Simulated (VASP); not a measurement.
Crystal: AlBSb2.

```
B Al Sb
1.0
     2.03518    1.17501    6.75557
    -2.03518    1.17501    6.75557
     0.00000   -2.35002    6.75557
B Al Sb
1 1 2
Direct
  0.99852 0.99852 0.99852
  0.49931 0.49931 0.49931
  0.36688 0.36688 0.36688
  0.88528 0.88528 0.88528
```

The cell was built by a generator and needn't be a form met in nature.

The cell isn't the ideal one: biaxial_xy strain +1.0%.

Base run:

```yaml
Program: VASP 6.6.1
Functional: r2SCAN
Potentials_or_basis: VASP PAW PBE potentials, release 64 (B, Al, Sb)
Cutoff: 520 eV
k_mesh: 8 × 8 × 8
Occupations: fermi-dirac, width 0.02 eV
Spin: no spin polarisation
```

Its results: band gap on the k mesh none (metal or under the smearing width); pressure -1.0 GPa; largest force 0.029 eV/Å.

Task: The run is repeated on the same cell with these changes: functional from r2SCAN to PBE. What comes out?

Result: Band gap on the k mesh none (metal or under the smearing width); pressure 0.2 GPa; largest force 0.118 eV/Å.

Caveats: the PAW data sets were made with another functional, which shifts forces and pressure a little (some runs).

Wall times with 4 atoms in the input: PBE single point, 4.1 min; r2SCAN single point, 12 min. They ran on one MPI rank of Intel Xeon Platinum 8488C (Sapphire Rapids). Launch command: `mpirun -np 1 vasp_std > vasp.out`. The times give a sense of scale, and aren't a controlled comparison. The hosts were shared with other jobs, which can slow a run.
